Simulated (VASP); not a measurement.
Data:

```xyz
2
Lattice="0.0000 3.2445 3.2445 3.2445 0.0000 3.2445 3.2445 3.2445 0.0000" Properties=species:S:1:pos:R:3 pbc="T T T"
Sn     0.0000     0.0000     0.0000
Sn     1.6222     1.6222     1.6222
```

The numbers are results of rev-vdW-DF2, VASP's PBE PAW potentials (set 64) (plane waves; VASP), not measurements. Run with 520 eV cut-off, 6×6×6 Γ-centred mesh, Gaussian smearing of 0.050 eV, potentials Sn_d.

Energy and stress use the plane-wave basis of the starting cell.

**Question.** The ions, cell shape and volume are relaxed. Which structure does the run end with?

**Answer.** 
```xyz
2
Lattice="0.0000 3.3028 3.3028 3.3028 0.0000 3.3028 3.3028 3.3028 0.0000" Properties=species:S:1:pos:R:3 pbc="T T T"
Sn     0.0000     0.0000     0.0000
Sn     1.6514     1.6514     1.6514
```
Space group Fd-3m (227), at a tolerance of 0.03 Å.

**Question.** How do energy and volume change from the first to the last step?

**Answer.** The energy (σ→0) changes by -12.9 meV/atom and the volume by +5.5 %, in 3 ionic steps.

| step | E(σ→0) (eV) | max force (eV/Å) | pressure (GPa) | volume (Å³) |
|---|---|---|---|---|
| 1 | -1.9026 | 0.000 | 2.33 | 68.31 |
| 2 | -1.9259 | 0.000 | -0.63 | 73.33 |
| 3 | -1.9285 | 0.000 | 0.01 | 72.06 |

The compound is Sn in the diamond structure, grey tin, stable below 13 °C. This run relaxes it. Symmetry was kept, so distortions that lower it aren't found.
